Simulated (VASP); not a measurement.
# LaSi2Ni2 (I4/mmm) in VASP: single point with PBEsol

Aim: the single point of LaSi2Ni2 with PBEsol.

Everything below comes from runs of VASP 6.6.1. Logs are shortened: lines on timing, memory, paths and dates and some standing lists are left out, and cuts for length are marked.

## (1) The cell of the first run

The structure is tetragonal, space group I4/mmm (No. 139). Conventional cell: a = 4.053 Å, b = 4.053 Å, c = 9.770 Å, α = 90.00°, β = 90.00°, γ = 90.00°. Ni (site symmetry -4m2) has 4 Si at 2.35 Å and 4 Ni at 2.87 Å and 4 La at 3.17 Å within 3.2 Å. La (site symmetry 4/mmm) has 10 Si at 3.13 to 3.63 Å and 8 Ni at 3.17 Å and 4 La at 4.05 Å within 4.1 Å. Si (site symmetry 4mm) has 4 Ni at 2.35 Å and 1 Si at 2.50 Å and 4 La at 3.13 Å within 3.2 Å.

## (2) Single point, PBEsol, non-collinear spin, zero start, spin-orbit coupling

INCAR

```
SYSTEM = LaSi2Ni2
ALGO     = Normal         ! electronic algorithm
EDIFF    = 1E-6           ! SCF threshold, eV
ENCUT    = 600            ! plane-wave cutoff, eV
GGA      = PS             ! functional
GGA_COMPAT= .False.      
ISIF     = 2              ! what is computed and relaxed
ISMEAR   = -1             ! smearing method
LASPH    = .True.         ! aspherical terms in the spheres
LCHARG   = .False.        ! write CHGCAR
LMAXMIX  = 6              ! l up to which the mixer works
LNONCOLLINEAR= .True.         ! non-collinear magnetism
LORBIT   = 11             ! projections on sites
LORBMOM  = .True.       
LREAL    = .False.        ! projectors in reciprocal space
LSORBIT  = .True.         ! spin-orbit coupling
LWAVE    = .False.        ! write WAVECAR
MAGMOM   = 0 0 0 0 0 0 0 0 0 0 0 0 0 0 0 ! initial moments
NBANDS   = 54             ! bands
NELM     = 200            ! most SCF steps
PREC     = Accurate       ! precision mode
SIGMA    = 0.1            ! smearing width, eV
```

KPOINTS

```
k-points
0
Gamma
  6 6 6
  0 0 0
```

POSCAR

```
LaSi2Ni2
1.0
    0.0000000000      4.0534410000      0.0000000000
    4.0534410000      0.0000000000      0.0000000000
    2.0267210000      2.0267210000     -4.8850210000
Ni La Si
2 1 2
Direct
    0.7500000000      0.2500000000      0.5000000000
    0.2500000000      0.7500000000      0.5000000000
    0.0000000000      0.0000000000      0.0000000000
    0.3720000000      0.3720000000      0.2560000000
    0.6280000000      0.6280000000      0.7440000000
```

Potentials or basis: VASP PAW PBE potentials, release 64 (Ni, La, Si).

Launch:

```sh
> cat potpaw_PBE.64/Ni/POTCAR potpaw_PBE.64/La/POTCAR potpaw_PBE.64/Si/POTCAR > POTCAR
> mpirun -np 1 vasp_ncl > vasp.out
```

OUTCAR:

```text
SYSTEM = LaSi2Ni2
   EDIFF = 1E-6
   ENCUT = 600
   GGA = PS
   ISIF = 2
   ISMEAR = -1
   LASPH = .True.
   LNONCOLLINEAR = .True.
   LORBIT = 11
   LREAL = .False.
   LSORBIT = .True.
   NELM = 200
   PREC = Accurate

 ion  position               nearest neighbor table
   1  0.750  0.250  0.500-   4 2.35   5 2.35   5 2.35   4 2.35   2 2.87   2 2.87   2 2.87   2 2.87
                             3 3.17   3 3.17   3 3.17   3 3.17
   2  0.250  0.750  0.500-   4 2.35   5 2.35   5 2.35   4 2.35   1 2.87   1 2.87   1 2.87   1 2.87
                             3 3.17   3 3.17   3 3.17   3 3.17
   3  0.000  0.000  0.000-   5 3.13   4 3.13   5 3.13   4 3.13   4 3.13   5 3.13   5 3.13   4 3.13
                             1 3.17   2 3.17   2 3.17   1 3.17   2 3.17   1 3.17   2 3.17   1 3.17
   4  0.372  0.372  0.256-   2 2.35   1 2.35   1 2.35   2 2.35   5 2.50   3 3.13   3 3.13   3 3.13
                             3 3.13
   5  0.628  0.628  0.744-   2 2.35   1 2.35   1 2.35   2 2.35   4 2.50   3 3.13   3 3.13   3 3.13
                             3 3.13

  LATTYP: Found a body centered tetragonal cell.
 ALAT       =     4.0534410000
 C/A-ratio  =     2.4103081801

  Lattice vectors:

 A1 = (  -2.0267210000,   2.0267200000,   4.8850210000)
 A2 = (   2.0267200000,  -2.0267210000,   4.8850210000)
 A3 = (   2.0267210000,   2.0267210000,  -4.8850210000)

Analysis of symmetry for initial positions (statically):
=====================================================================
 Subroutine PRICEL returns:
 Original cell was already a primitive cell.

 Routine SETGRP: Setting up the symmetry group for a
 body centered tetragonal supercell.

 Subroutine GETGRP returns: Found 16 space group operations
 (whereof 16 operations were pure point group operations)
 out of a pool of 16 trial point group operations.

The static configuration has the point symmetry D_4h.

Analysis of symmetry for dynamics (positions and initial velocities):
=====================================================================
 Subroutine PRICEL returns:
 Original cell was already a primitive cell.

 Routine SETGRP: Setting up the symmetry group for a
 body centered tetragonal supercell.

 Subroutine GETGRP returns: Found 16 space group operations
 (whereof 16 operations were pure point group operations)
 out of a pool of 16 trial point group operations.

The dynamic configuration has the point symmetry D_4h.

Analysis of structural, dynamic, and magnetic symmetry:
=====================================================================
 Subroutine PRICEL returns:
 Original cell was already a primitive cell.

 Routine SETGRP: Setting up the symmetry group for a
 body centered tetragonal supercell.

 Subroutine GETGRP returns: Found 16 space group operations
 (whereof 16 operations were pure point group operations)
 out of a pool of 16 trial point group operations.

The overall configuration has the point symmetry D_4h.

 Subroutine INISYM returns: Found 16 space group operations
 (whereof 16 operations are pure point group operations),
 and found     1 'primitive' translations

----------------------------------------------------------------------------------------

                                     Primitive cell

  volume of cell :      80.2628

  direct lattice vectors                    reciprocal lattice vectors
     0.000000000  4.053441000  0.000000000     0.000000000  0.246703973  0.102353731
     4.053441000  0.000000000  0.000000000     0.246703973  0.000000000  0.102353731
     2.026721000  2.026721000 -4.885021000     0.000000000  0.000000000 -0.204707411

  length of vectors
[... 144 lines left out ...]

 k-point     1 :       0.0000    0.0000    0.0000
  band No.  band energies     occupation
      1     -22.3789      1.00000
      2     -22.3789      1.00000
      3      -7.7404      1.00000
      4      -7.7404      1.00000
      5      -5.5498      1.00000
      6      -5.5498      1.00000
[... 1285 lines left out ...]
     50      12.1380      0.00000
     51      12.5372      0.00000

 [... further k-points ...]

 [bands above 51 left out]

------------------------ aborting loop because EDIFF is reached ----------------------------------------

  FORCE on cell =-STRESS in cart. coord.  units (eV):
  Direction    XX          YY          ZZ          XY          YZ          ZX
  --------------------------------------------------------------------------------------
  -------------------------------------------------------------------------------------
  Total       -0.6199017     -0.6199017     -1.7856494     -0.0000000      0.0000002      0.0000002
  in kB      -12.3742613    -12.3742613    -35.6445075     -0.0000000      0.0000036      0.0000036
  external PRESSURE =     -20.1310101 kB  Pullay stress =       0.0000000 kB

 VOLUME and BASIS-vectors are now :
 -----------------------------------------------------------------------------
  energy-cutoff  :      600.00
  volume of cell :       80.26
      direct lattice vectors                 reciprocal lattice vectors
     0.000000000  4.053441000  0.000000000     0.000000000  0.246703973  0.102353731
     4.053441000  0.000000000  0.000000000     0.246703973  0.000000000  0.102353731
     2.026721000  2.026721000 -4.885021000     0.000000000  0.000000000 -0.204707411

 POSITION                                       TOTAL-FORCE (eV/Angst)
 -----------------------------------------------------------------------------------
      2.02672      4.05344     -2.44251        -0.000000      0.000000      0.000000
      4.05344      2.02672     -2.44251         0.000000     -0.000000     -0.000000
      0.00000      0.00000      0.00000        -0.000000     -0.000000      0.000000
      2.02672      2.02672     -1.25057         0.000000      0.000000     -0.533490
      4.05344      4.05344     -3.63446        -0.000000     -0.000000      0.533490
 -----------------------------------------------------------------------------------
    total drift:                                0.000000     -0.000000     -0.000000

  FREE ENERGIE OF THE ION-ELECTRON SYSTEM (eV)
  ---------------------------------------------------
  free  energy   TOTEN  =       -33.5927177807 eV

  energy  without entropy=      -33.4675415070  energy(sigma->0) =      -33.53012964

 orbital moment (x)

 # of ion     p       d       f       tot
 ------------------------------------------------
  1        -0.000  -0.000   0.000  -0.000
  2        -0.000  -0.000   0.000  -0.000
  3         0.000   0.000  -0.000  -0.000
  4         0.000   0.000   0.000   0.000
  5         0.000   0.000   0.000   0.000
 ------------------------------------------------
            0.000  -0.000  -0.000  -0.000

 orbital moment (y)

 # of ion     p       d       f       tot
 ------------------------------------------------
  1        -0.000   0.000   0.000   0.000
  2        -0.000   0.000   0.000   0.000
  3         0.000  -0.000   0.000   0.000
  4        -0.000   0.000   0.000  -0.000
  5        -0.000   0.000   0.000  -0.000
 ------------------------------------------------
           -0.000   0.000   0.000   0.000

 orbital moment (z)

 # of ion     p       d       f       tot
 ------------------------------------------------
  1         0.000  -0.000   0.000  -0.000
  2         0.000   0.000   0.000   0.000
  3         0.000   0.000   0.000   0.000
  4         0.000   0.000   0.000   0.000
  5         0.000   0.000   0.000   0.000
 ------------------------------------------------
            0.000  -0.000   0.000  -0.000

 Spin-Orbit-Coupling matrix elements

 Ion:    1  E_soc:     -0.0170857
 l=   1
     0.0000000    -0.0003539    -0.0003138
    -0.0003539     0.0000000    -0.0003539
    -0.0003138    -0.0003539     0.0000000
 l=   2
     0.0000000    -0.0005278     0.0000000    -0.0005278    -0.0022643
    -0.0005278     0.0000000    -0.0015159    -0.0004582    -0.0003556
     0.0000000    -0.0015159     0.0000000    -0.0015159     0.0000000
    -0.0005278    -0.0004582    -0.0015159     0.0000000    -0.0003556
    -0.0022643    -0.0003556     0.0000000    -0.0003556     0.0000000
 l=   3
     0.0000000     0.0000000     0.0000000     0.0000000     0.0000000     0.0000000     0.0000000
     0.0000000     0.0000000     0.0000000     0.0000000     0.0000000     0.0000000     0.0000000
     0.0000000     0.0000000     0.0000000     0.0000000     0.0000000     0.0000000     0.0000000
     0.0000000     0.0000000     0.0000000     0.0000000     0.0000000     0.0000000     0.0000000
[... 69 lines left out ...]
 l=   2
     0.0000000     0.0000000     0.0000000     0.0000000     0.0000000
     0.0000000     0.0000000     0.0000000     0.0000000     0.0000000
     0.0000000     0.0000000     0.0000000     0.0000000     0.0000000
     0.0000000     0.0000000     0.0000000     0.0000000     0.0000000
     0.0000000     0.0000000     0.0000000     0.0000000     0.0000000
 l=   3
     0.0000000     0.0000000     0.0000000     0.0000000     0.0000000     0.0000000     0.0000000
     0.0000000     0.0000000     0.0000000     0.0000000     0.0000000     0.0000000     0.0000000
     0.0000000     0.0000000     0.0000000     0.0000000     0.0000000     0.0000000     0.0000000
     0.0000000     0.0000000     0.0000000     0.0000000     0.0000000     0.0000000     0.0000000
     0.0000000     0.0000000     0.0000000     0.0000000     0.0000000     0.0000000     0.0000000
     0.0000000     0.0000000     0.0000000     0.0000000     0.0000000     0.0000000     0.0000000
     0.0000000     0.0000000     0.0000000     0.0000000     0.0000000     0.0000000     0.0000000

 total charge

# of ion       s       p       d       f       tot
--------------------------------------------------
    1        0.486   0.516   8.393   0.000   9.395
    2        0.486   0.516   8.393   0.000   9.395
    3        2.039   5.648   0.814   0.133   8.633
    4        0.757   0.897   0.000   0.000   1.654
    5        0.757   0.897   0.000   0.000   1.654
--------------------------------------------------
tot          4.525   8.473  17.600   0.133  30.731

 magnetization (x)

# of ion       s       p       d       f       tot
--------------------------------------------------
    1       -0.000   0.000   0.000   0.000   0.000
    2        0.000   0.000  -0.000   0.000  -0.000
    3        0.000   0.000   0.000   0.000   0.000
    4        0.000   0.000   0.000   0.000   0.000
    5        0.000   0.000   0.000   0.000   0.000
--------------------------------------------------
tot          0.000   0.000   0.000   0.000   0.000

 magnetization (y)

# of ion       s       p       d       f       tot
--------------------------------------------------
    1        0.000  -0.000   0.000   0.000   0.000
    2       -0.000  -0.000   0.000   0.000   0.000
    3        0.000   0.000   0.000   0.000   0.000
    4        0.000   0.000   0.000   0.000   0.000
    5        0.000   0.000   0.000   0.000   0.000
--------------------------------------------------
tot          0.000  -0.000   0.000   0.000   0.000

 magnetization (z)

# of ion       s       p       d       f       tot
--------------------------------------------------
    1        0.000   0.000   0.000   0.000   0.000
    2        0.000   0.000   0.000   0.000   0.000
    3       -0.000   0.000   0.000   0.000  -0.000
    4        0.000   0.000   0.000   0.000   0.000
    5        0.000   0.000   0.000   0.000   0.000
--------------------------------------------------
tot         -0.000   0.000   0.000   0.000  -0.000
```

Wall time 4.6 min (1 thread of Intel Xeon 6975P-C (Granite Rapids), shared host); peak memory 0.57 GiB.

Results:

* Free energy: -33.5927 eV
* Pressure: -2.0 GPa
* Largest force: 0.533 eV/Å
* Net moment: 0.00 μB per cell
* Valence electrons inside the program's atomic spheres: Ni 9.39; La 8.63; Si 1.65

Forces on the atoms (eV/Å):
```
Ni   0.000  0.000  0.000
Ni   0.000  0.000  0.000
La   0.000  0.000  0.000
Si   0.000  0.000 -0.533
Si   0.000  0.000  0.533
```

Stress tensor (GPa, compression positive):
```
-1.24  0.00  0.00
 0.00 -1.24  0.00
 0.00  0.00 -3.56
```

Moments on the atoms (μB; x, y, z):
```
Ni  0.00 0.00 0.00
Ni  0.00 0.00 0.00
La  0.00 0.00 0.00
Si  0.00 0.00 0.00
Si  0.00 0.00 0.00
```

Caveat: the PAW data sets were made with another functional, which shifts forces and pressure a little.
